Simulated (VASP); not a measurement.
All values below come from PBEsol GGA, VASP's PBE PAW potentials (set 64) (plane waves; VASP 6.6.1).

VASP input:

INCAR:
```
SYSTEM = C
PREC = Accurate
ENCUT = 520
EDIFF = 1E-8
NELM = 100
ALGO = Normal
LREAL = .FALSE.
LASPH = .TRUE.
ISMEAR = 0
SIGMA = 0.01
GGA = PS
LWAVE = .FALSE.
LCHARG = .FALSE.
IBRION = 8
NSW = 1
LEPSILON = .TRUE.
```

File POSCAR:
```
C
2.4602480
  1.0000001287   0.0000000000   0.0000000000
 -0.5000000644   0.8660256792   0.0000000000
  0.0000000000   0.0000000000   2.8640530099
C
4
direct
  0.0000000000   0.0000000000   0.2500000000
  0.0000000000   0.0000000000   0.7500000000
  0.3333330000   0.6666670000   0.2500000000
  0.6666670000   0.3333330000   0.7500000000
```

File KPOINTS:
```
K-points
0
Gamma
 14 14 5
0 0 0
```

POTCAR, in this order: C (PBE.64 set). Program: vasp_std.

The resulting files:

### OSZICAR
```
...
RMM:  45    -0.118619579329E+00    0.89491E-07   -0.84228E-06 17746   0.287E-04    0.132E-07
RMM:  46    -0.118619650469E+00   -0.71140E-07   -0.91616E-06 17756   0.287E-04    0.201E-07
RMM:  47    -0.118619602236E+00    0.48233E-07   -0.86213E-06 17754   0.287E-04    0.129E-07
RMM:  48    -0.118619639335E+00   -0.37099E-07   -0.91047E-06 17764   0.287E-04    0.200E-07
RMM:  49    -0.118619603964E+00    0.35371E-07   -0.86965E-06 17752   0.287E-04    0.129E-07
RMM:  50    -0.118619628554E+00   -0.24590E-07   -0.89536E-06 17767   0.287E-04    0.200E-07
RMM:  51    -0.118619610711E+00    0.17842E-07   -0.87536E-06 17759   0.287E-04    0.130E-07
RMM:  52    -0.118619644054E+00   -0.33343E-07   -0.91065E-06 17765   0.287E-04    0.198E-07
RMM:  53    -0.118619583393E+00    0.60661E-07   -0.84038E-06 17756   0.287E-04    0.132E-07
RMM:  54    -0.118619653069E+00   -0.69676E-07   -0.92450E-06 17760   0.287E-04    0.201E-07
RMM:  55    -0.118619596381E+00    0.56688E-07   -0.85936E-06 17762   0.287E-04    0.135E-07
RMM:  56    -0.118619647432E+00   -0.51051E-07   -0.92098E-06 17760   0.287E-04    0.202E-07
RMM:  57    -0.118619588608E+00    0.58824E-07   -0.84814E-06 17760   0.287E-04    0.135E-07
RMM:  58    -0.118619649175E+00   -0.60566E-07   -0.91874E-06 17768   0.287E-04    0.199E-07
RMM:  59    -0.118619597670E+00    0.51505E-07   -0.85486E-06 17760   0.287E-04    0.132E-07
RMM:  60    -0.118619640386E+00   -0.42717E-07   -0.90715E-06 17762   0.287E-04    0.199E-07
RMM:  61    -0.118619591193E+00    0.49194E-07   -0.84954E-06 17761   0.287E-04    0.134E-07
RMM:  62    -0.118619652025E+00   -0.60832E-07   -0.91677E-06 17764   0.287E-04    0.195E-07
RMM:  63    -0.118619593242E+00    0.58783E-07   -0.85583E-06 17768   0.287E-04    0.129E-07
RMM:  64    -0.118619633210E+00   -0.39968E-07   -0.91303E-06 17760   0.287E-04    0.190E-07
RMM:  65    -0.118619614394E+00    0.18816E-07   -0.87600E-06 17755   0.287E-04    0.131E-07
RMM:  66    -0.118619620289E+00   -0.58951E-08   -0.89040E-06 17757   0.287E-04    0.184E-07
RMM:  67    -0.118619624049E+00   -0.37599E-08   -0.87883E-06 17760   0.287E-04    0.130E-07
RMM:  68    -0.118619610297E+00    0.13752E-07   -0.87730E-06 17758   0.287E-04    0.182E-07
RMM:  69    -0.118619617157E+00   -0.68598E-08   -0.86839E-06 17756   0.287E-04    0.119E-07
RMM:  70    -0.118619627094E+00   -0.99372E-08   -0.89474E-06 17763   0.287E-04    0.184E-07
RMM:  71    -0.118619601141E+00    0.25953E-07   -0.85307E-06 17760   0.287E-04    0.116E-07
RMM:  72    -0.118619644405E+00   -0.43264E-07   -0.90767E-06 17762   0.287E-04    0.186E-07
RMM:  73    -0.118619579319E+00    0.65086E-07   -0.83203E-06 17778   0.287E-04    0.117E-07
RMM:  74    -0.118619655361E+00   -0.76042E-07   -0.92388E-06 17770   0.287E-04    0.175E-07
RMM:  75    -0.118619594000E+00    0.61361E-07   -0.84529E-06 17762   0.287E-04    0.119E-07
RMM:  76    -0.118619630009E+00   -0.36008E-07   -0.89556E-06 17756   0.287E-04    0.161E-07
RMM:  77    -0.118619609288E+00    0.20721E-07   -0.86080E-06 17768   0.287E-04    0.125E-07
RMM:  78    -0.118619624538E+00   -0.15250E-07   -0.89451E-06 17767   0.287E-04    0.149E-07
RMM:  79    -0.118619615412E+00    0.91259E-08   -0.86683E-06 17752   0.287E-04    0.126E-07
RMM:  80    -0.118619612227E+00    0.31857E-08   -0.88311E-06 17754   0.287E-04    0.144E-07
 Linear response progress:
  Degree of freedom:   2/  4
       N       E                     dE             d eps       ncg     rms          rms(c)
RMM:   1    -0.138391807301E+00   -0.13839E+00    0.62403E-02  4447   0.241E+00
RMM:   2    -0.138879354828E+00   -0.48755E-03   -0.21846E-03  3974   0.344E-01    0.186E-01
RMM:   3    -0.138681947408E+00    0.19741E-03   -0.60586E-04  3649   0.178E-01    0.968E-02
RMM:   4    -0.138890175676E+00   -0.20823E-03   -0.30554E-04  3995   0.125E-01    0.215E-02
RMM:   5    -0.138752342887E+00    0.13783E-03   -0.24068E-05  4371   0.312E-02    0.300E-03
RMM:   6    -0.138759397181E+00   -0.70543E-05   -0.15399E-06  4525   0.727E-03    0.121E-03
RMM:   7    -0.138742830927E+00    0.16566E-04    0.10777E-06  3984   0.274E-03    0.236E-04
RMM:   8    -0.138741845846E+00    0.98508E-06   -0.24173E-07  4622   0.839E-04    0.739E-05
RMM:   9    -0.138742206305E+00   -0.36046E-06   -0.59743E-08  4641   0.239E-04    0.265E-05
RMM:  10    -0.138742304991E+00   -0.98686E-07   -0.18946E-08  4671   0.155E-04    0.392E-06
RMM:  11    -0.138742291287E+00    0.13704E-07    0.86615E-09  5086   0.927E-05    0.205E-06
RMM:  12    -0.138742300342E+00   -0.90555E-08   -0.12362E-08  5253   0.855E-05    0.256E-07
 Linear response progress:
  Degree of freedom:   3/  4
       N       E                     dE             d eps       ncg     rms          rms(c)
RMM:   1    -0.132954395368E+00   -0.13295E+00   -0.17885E-02 16489   0.274E+00
RMM:   2    -0.118460138577E+00    0.14494E-01   -0.11192E-02 11951   0.606E-01    0.233E-01
RMM:   3    -0.118018545291E+00    0.44159E-03   -0.19372E-03 11572   0.216E-01    0.126E-01
RMM:   4    -0.118929191227E+00   -0.91065E-03   -0.12027E-03 11358   0.214E-01    0.137E-02
RMM:   5    -0.118624556008E+00    0.30464E-03    0.23125E-03 12973   0.346E-02    0.199E-03
RMM:   6    -0.118679225920E+00   -0.54670E-04    0.14437E-04 13286   0.582E-03    0.724E-04
RMM:   7    -0.118672397135E+00    0.68288E-05    0.10093E-04 12945   0.193E-03    0.240E-04
RMM:   8    -0.118678868238E+00   -0.64711E-05    0.18224E-05 14022   0.840E-04    0.681E-05
RMM:   9    -0.118677745924E+00    0.11223E-05    0.10279E-05 15242   0.402E-04    0.176E-05
RMM:  10    -0.118678032154E+00   -0.28623E-06    0.20478E-06 16647   0.307E-04    0.496E-06
RMM:  11    -0.118677972611E+00    0.59543E-07    0.38928E-06 17879   0.288E-04    0.287E-06
RMM:  12    -0.118677934872E+00    0.37739E-07    0.36276E-06 17976   0.286E-04    0.111E-06
RMM:  13    -0.118677973328E+00   -0.38456E-07    0.38358E-06 17700   0.285E-04    0.176E-07
RMM:  14    -0.118678012239E+00   -0.38911E-07    0.31183E-06 17012   0.284E-04    0.363E-07
RMM:  15    -0.118678007881E+00    0.43571E-08    0.37048E-06 16981   0.284E-04    0.143E-07
RMM:  16    -0.118678005681E+00    0.22000E-08    0.32754E-06 16989   0.284E-04    0.248E-07
RMM:  17    -0.118678004310E+00    0.13711E-08    0.37066E-06 17054   0.284E-04    0.172E-07
RMM:  18    -0.118678002863E+00    0.14477E-08    0.32010E-06 17107   0.284E-04    0.186E-07
RMM:  19    -0.118678000270E+00    0.25922E-08    0.38455E-06 17143   0.284E-04    0.165E-07
RMM:  20    -0.118678008499E+00   -0.82285E-08    0.31954E-06 17189   0.284E-04    0.175E-07
 Linear response progress:
  Degree of freedom:   4/  4
       N       E                     dE             d eps       ncg     rms          rms(c)
RMM:   1    -0.138715170995E+00   -0.13872E+00    0.61703E-02  4522   0.241E+00
RMM:   2    -0.139210820807E+00   -0.49565E-03   -0.20464E-03  3974   0.341E-01    0.185E-01
RMM:   3    -0.139014369104E+00    0.19645E-03   -0.61770E-04  3680   0.180E-01    0.961E-02
RMM:   4    -0.139225432077E+00   -0.21106E-03   -0.30928E-04  4006   0.126E-01    0.215E-02
RMM:   5    -0.139088352755E+00    0.13708E-03   -0.24983E-05  4385   0.311E-02    0.289E-03
RMM:   6    -0.139096862012E+00   -0.85093E-05   -0.59494E-06  4520   0.745E-03    0.120E-03
RMM:   7    -0.139080008716E+00    0.16853E-04   -0.40870E-07  3992   0.281E-03    0.233E-04
RMM:   8    -0.139079096250E+00    0.91247E-06   -0.64768E-07  4614   0.842E-04    0.740E-05
RMM:   9    -0.139079311401E+00   -0.21515E-06   -0.94473E-08  4635   0.250E-04    0.270E-05
RMM:  10    -0.139079453611E+00   -0.14221E-06    0.10249E-08  4681   0.155E-04    0.402E-06
RMM:  11    -0.139079434429E+00    0.19183E-07   -0.27401E-09  5111   0.994E-05    0.224E-06
RMM:  12    -0.139079443801E+00   -0.93722E-08    0.11047E-08  5297   0.923E-05    0.327E-07
 Linear response finished
```

**OUTCAR**
```
------------------------ aborting loop because EDIFF is reached ----------------------------------------

 HEAD OF MICROSCOPIC STATIC DIELECTRIC TENSOR (INDEPENDENT PARTICLE, excluding Hartree and local field effects)
 ------------------------------------------------------
          19.824270    -0.000000     0.000000
          -0.000000    19.824278    -0.000000
           0.000000    -0.000000     3.337844
 ------------------------------------------------------

 MACROSCOPIC STATIC DIELECTRIC TENSOR (including local field effects in DFT)
 ------------------------------------------------------
          19.769993    -0.000000     0.000000
          -0.000000    19.770000     0.000000
           0.000000     0.000000     2.927273
 ------------------------------------------------------

 PIEZOELECTRIC TENSOR (including local field effects)  for field in x, y, z        (e  Angst)
          XX          YY          ZZ          XY          YZ          ZX
  --------------------------------------------------------------------------------
  x     0.00000     0.00000     0.00000     0.00000     0.00000     0.00000
  y     0.00000     0.00000     0.00000     0.00000     0.00000     0.00000
  z     0.00000     0.00000     0.00000     0.00000     0.00000     0.00000

 PIEZOELECTRIC TENSOR (including local field effects)  for field in x, y, z        (C/m^2)
          XX          YY          ZZ          XY          YZ          ZX
  --------------------------------------------------------------------------------
  x     0.00000     0.00000     0.00000     0.00000     0.00000     0.00000
  y     0.00000     0.00000     0.00000     0.00000     0.00000     0.00000
  z     0.00000     0.00000     0.00000     0.00000     0.00000     0.00000

 BORN EFFECTIVE CHARGES (including local field effects) (in |e|, cummulative output)
 ---------------------------------------------------------------------------------
 ion    1
    1     0.16516    -0.00000     0.00000
    2    -0.00000     0.16516     0.00000
    3     0.00000    -0.00000     0.04008
 ion    2
    1     0.16516    -0.00000     0.00000
    2    -0.00000     0.16516     0.00000
    3    -0.00000    -0.00000     0.04008
 ion    3
    1    -0.16516     0.00000     0.00000
    2     0.00000    -0.16516     0.00000
    3     0.00000     0.00000    -0.04008
 ion    4
    1    -0.16516     0.00000     0.00000
    2     0.00000    -0.16516     0.00000
    3     0.00000     0.00000    -0.04008

   1 f  =   47.655923 THz   299.430993 2PiTHz 1589.630471 cm-1   197.088971 meV
             X         Y         Z           dx          dy          dz
      0.000000  0.000000  1.761570    -0.000031    0.500053   -0.000000
      0.000000  0.000000  5.284711    -0.000031    0.500053   -0.000000
     -0.000001  1.420426  1.761570     0.000031   -0.499947    0.000000
      1.230125  0.710212  5.284711     0.000031   -0.499947   -0.000000

   2 f  =   47.655914 THz   299.430936 2PiTHz 1589.630170 cm-1   197.088933 meV
             X         Y         Z           dx          dy          dz
      0.000000  0.000000  1.761570    -0.500053   -0.000031   -0.000000
      0.000000  0.000000  5.284711    -0.500053   -0.000031    0.000000
     -0.000001  1.420426  1.761570     0.499947    0.000031    0.000000
      1.230125  0.710212  5.284711     0.499947    0.000031   -0.000000

   3 f  =   47.521686 THz   298.587562 2PiTHz 1585.152834 cm-1   196.533815 meV
             X         Y         Z           dx          dy          dz
      0.000000  0.000000  1.761570    -0.000031    0.500312   -0.000000
      0.000000  0.000000  5.284711     0.000031   -0.500312   -0.000000
     -0.000001  1.420426  1.761570     0.000031   -0.499688   -0.000000
      1.230125  0.710212  5.284711    -0.000031    0.499688    0.000000

   4 f  =   47.521677 THz   298.587505 2PiTHz 1585.152534 cm-1   196.533778 meV
             X         Y         Z           dx          dy          dz
      0.000000  0.000000  1.761570    -0.500312   -0.000031    0.000000
      0.000000  0.000000  5.284711     0.500312    0.000031   -0.000000
     -0.000001  1.420426  1.761570     0.499688    0.000031   -0.000000
      1.230125  0.710212  5.284711    -0.499688   -0.000031    0.000000

   5 f  =   26.126521 THz   164.157772 2PiTHz  871.486930 cm-1   108.050560 meV
             X         Y         Z           dx          dy          dz
      0.000000  0.000000  1.761570     0.000000    0.000000   -0.500000
      0.000000  0.000000  5.284711     0.000000   -0.000000   -0.500000
     -0.000001  1.420426  1.761570     0.000000   -0.000000    0.500000
      1.230125  0.710212  5.284711    -0.000000   -0.000000    0.500000

   6 f  =   26.058565 THz   163.730793 2PiTHz  869.220165 cm-1   107.769517 meV
             X         Y         Z           dx          dy          dz
      0.000000  0.000000  1.761570     0.000000   -0.000000   -0.499205
      0.000000  0.000000  5.284711     0.000000    0.000000    0.499205
     -0.000001  1.420426  1.761570     0.000000    0.000000    0.500793
      1.230125  0.710212  5.284711    -0.000000    0.000000   -0.500793

   7 f  =    2.241553 THz    14.084091 2PiTHz   74.770151 cm-1     9.270313 meV
             X         Y         Z           dx          dy          dz
      0.000000  0.000000  1.761570    -0.000000   -0.000000   -0.500793
      0.000000  0.000000  5.284711     0.000000    0.000000    0.500793
     -0.000001  1.420426  1.761570    -0.000000   -0.000000   -0.499205
      1.230125  0.710212  5.284711     0.000000    0.000000    0.499205

   8 f  =    0.779413 THz     4.897197 2PiTHz   25.998423 cm-1     3.223392 meV
             X         Y         Z           dx          dy          dz
      0.000000  0.000000  1.761570    -0.000030    0.499688    0.000000
      0.000000  0.000000  5.284711     0.000030   -0.499688    0.000000
     -0.000001  1.420426  1.761570    -0.000030    0.500312    0.000000
      1.230125  0.710212  5.284711     0.000030   -0.500312    0.000000

   9 f  =    0.779413 THz     4.897196 2PiTHz   25.998418 cm-1     3.223392 meV
             X         Y         Z           dx          dy          dz
      0.000000  0.000000  1.761570    -0.499688   -0.000030    0.000000
      0.000000  0.000000  5.284711     0.499688    0.000030    0.000000
     -0.000001  1.420426  1.761570    -0.500312   -0.000030    0.000000
...
```
(Selected blocks of OUTCAR.)

The dielectric response may not be converged in the k-mesh; for small gaps it tends to come out too large. Without a dispersion term in the relaxation, distances and binding between the weakly bound layers, chains or molecules are unreliable, and so is what depends on them.

The structure comes from a measured C entry (P6_3/mmc) of the Crystallography Open Database, whose conditions weren't checked. It was relaxed first.
